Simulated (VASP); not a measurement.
A 95-atom supercell of HfO$_{2}$ (fluorite) holds O vacancy in charge state +0. It is relaxed twice, with the total moment held at 0 and at 2 μB. All values below come from PBE GGA, VASP's PBE PAW potentials (set 64) (plane waves; VASP). Numerical set-up: PREC = Normal, LREAL = Auto, ISYM = 0, EDIFF = 1E-5, 400 eV cut-off, 1×1×1 Γ-centred mesh, Gaussian smearing of 0.050 eV, potentials Hf O.

The supercell is sampled at Γ alone, which is coarse: total energies, pressure and levels can be off, energies of defects by several tenths of an eV.

Task: Which spin state lies lower, and by how much?

Result: The state with 0 μB lies lower, by 1.14 eV.

The cell is a supercell with a defect, built from HfO2 (fluorite, the high-temperature cubic form, which is unstable at 0 K; the monoclinic form is the stable one). In both relaxations, at fixed cell shape and volume, oxygen atoms throughout the cell left their fluorite sites, and in a different pattern for each spin state. The energy difference therefore includes a change in the host's distortion and isn't the spin splitting of a vacancy in cubic HfO2 alone.
